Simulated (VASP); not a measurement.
Output of a VASP run:

OSZICAR:
```
       N       E                     dE             d eps       ncg     rms          rms(c)
DAV:   1     0.336698604278E+03    0.33670E+03   -0.22724E+04   500   0.159E+03
DAV:   2     0.123439746531E+01   -0.33546E+03   -0.32944E+03   606   0.366E+02
DAV:   3    -0.192422464309E+02   -0.20477E+02   -0.20400E+02   577   0.969E+01
DAV:   4    -0.194162735561E+02   -0.17403E+00   -0.17382E+00   630   0.958E+00
DAV:   5    -0.194181374295E+02   -0.18639E-02   -0.18626E-02   590   0.867E-01    0.134E+01
DAV:   6    -0.164733110894E+02    0.29448E+01   -0.12690E+01   654   0.384E+01    0.101E+01
DAV:   7    -0.164903947933E+02   -0.17084E-01   -0.14440E+00   513   0.879E+00    0.670E+00
DAV:   8    -0.164611625076E+02    0.29232E-01   -0.44821E-01   551   0.552E+00    0.127E+00
DAV:   9    -0.164347552413E+02    0.26407E-01   -0.13191E-01   543   0.328E+00    0.187E-01
DAV:  10    -0.164358492386E+02   -0.10940E-02   -0.10350E-02   560   0.976E-01    0.163E-01
DAV:  11    -0.164359321655E+02   -0.82927E-04   -0.27316E-04   622   0.174E-01    0.756E-02
DAV:  12    -0.164361118259E+02   -0.17966E-03   -0.19579E-04   514   0.114E-01    0.102E-02
DAV:  13    -0.164361150792E+02   -0.32533E-05   -0.13599E-05   612   0.332E-02    0.107E-02
DAV:  14    -0.164361147255E+02    0.35370E-06   -0.36908E-06   480   0.200E-02
   1 F= -.16436115E+02 E0= -.16260049E+02  d E =-.352132E+00
```

**OUTCAR**
```
------------------------ aborting loop because EDIFF is reached ----------------------------------------
  FORCE on cell =-STRESS in cart. coord.  units (eV):
  Direction    XX          YY          ZZ          XY          YZ          ZX
  --------------------------------------------------------------------------------------
  Total        1.9373805      1.9373805      1.9373805      0.0000000     -0.0000000      0.0000000
  in kB       31.9846330     31.9846330     31.9846330      0.0000000     -0.0000000      0.0000000
  external PRESSURE =      31.9846330 kB  Pullay stress =       0.0000000 kB
  volume of cell :       97.05
      direct lattice vectors                 reciprocal lattice vectors
     4.595450000  0.000000000  0.000000000     0.217606546  0.000000000  0.000000000
     0.000000000  4.595450000  0.000000000     0.000000000  0.217606546  0.000000000
     0.000000000  0.000000000  4.595450000     0.000000000  0.000000000  0.217606546
  FREE ENERGIE OF THE ION-ELECTRON SYSTEM (eV)
  ---------------------------------------------------
  free  energy   TOTEN  =       -16.4361147255 eV

  energy  without entropy=      -16.0839831501  energy(sigma->0) =      -16.26004894
```
(Selected blocks of OUTCAR.)

File POSCAR:
```
CsHgF3
1
    4.5954500000     0.0000000000     0.0000000000
    0.0000000000     4.5954500000     0.0000000000
    0.0000000000     0.0000000000     4.5954500000
Cs Hg F
1 1 3
Direct
  0.0000000000   0.0000000000   0.0000000000
  0.5000000000   0.5000000000   0.5000000000
  0.0000000000   0.5000000000   0.5000000000
  0.5000000000   0.0000000000   0.5000000000
  0.5000000000   0.5000000000   0.0000000000
```

Problem. Write an INCAR and KPOINTS that could have produced this output.

Solution. One answer among several that fit: the input of the run itself, PBE GGA, plane waves, VASP's PBE PAW potentials (set 64).

INCAR:
```
! general
SYSTEM   =  CsHgF3
PREC     =  Accurate
ENCUT    =  520
LREAL    =  .FALSE.
LASPH    =  .TRUE.   ! aspherical one-centre terms

! electronic loop
EDIFF    =  1E-6   ! SCF stop (eV)
NELM     =  100   ! most electronic steps
ALGO     =  Normal   ! blocked Davidson
LMAXMIX  =  6   ! l cut-off of mixed one-centre charges

! smearing
ISMEAR   =  -1
SIGMA    =  0.5   ! width (eV)

! functional
GGA      =  PE

! ions
ISIF     =  2

! output
LWAVE    =  .FALSE.
LCHARG   =  .FALSE.
```

### KPOINTS
```
Automatic mesh
0
Gamma
5 5 5
0 0 0
```

POTCAR, in this order: Cs_sv Hg F (PBE.64 set). Program: vasp_std.

The structure comes from a computed database's CsHgF3 entry (Pm-3m); how it stands against other phases isn't given here. The cell was not relaxed at this level. The run is one of a series of settings (ISMEAR = -1, SIGMA = 0.5 against the base run), some of them coarse on purpose.
